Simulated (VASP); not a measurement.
A convergence study with VASP on CoAl (CsCl type): one setting is varied, all else stays as given below, so the limit is that of these other settings. Each run relaxes cell and ions from the cell shown. The basis is that of the starting cell, so low cut-offs carry a Pulay error.

```xyz
2
Lattice="2.8600 0.0000 0.0000 0.0000 2.8600 0.0000 0.0000 0.0000 2.8600" Properties=species:S:1:pos:R:3 pbc="T T T"
Al     1.4300     1.4300     1.4300
Co     0.0000     0.0000     0.0000
```

These are PBE GGA, VASP's PBE PAW potentials (set 64) (plane waves; VASP) values and carry that method's errors. The tightest run used: 700 eV cut-off, 10×10×10 Γ-centred mesh, first-order Methfessel-Paxton smearing of 0.10 eV, potentials Al Co.

```tsv
setting	relaxed volume (Å³/atom)	E (eV/atom)	plane waves
ENCUT = 200	10.326	-6.0130	160
ENCUT = 250	11.360	-5.9872	228
ENCUT = 300	11.586	-5.9960	292
```

Problem. These are the cheaper rows. Estimate the results at ENCUT = 700, and how far the last row shown lies from them.

Solution. 
| quantity | tightest run | last row shown is off by |
|---|---|---|
| relaxed volume (Å³/atom) | 11.585 | 0.001 |
| E (eV/atom) | -5.9954 | -0.0005 |

The close match in volume at 300 eV is partly chance and doesn't show convergence: the relaxed lattice constant is 2.8510 Å at 300 eV, 2.8494 Å at 350 eV and 2.8509 Å at 700 eV.

Left out are rungs that failed or repeat a setting and relaxations that didn't move; long series are thinned to 24 rows.

The compound is CoAl in the CsCl type structure. The run is not spin-polarised, so no magnetic state was tried.
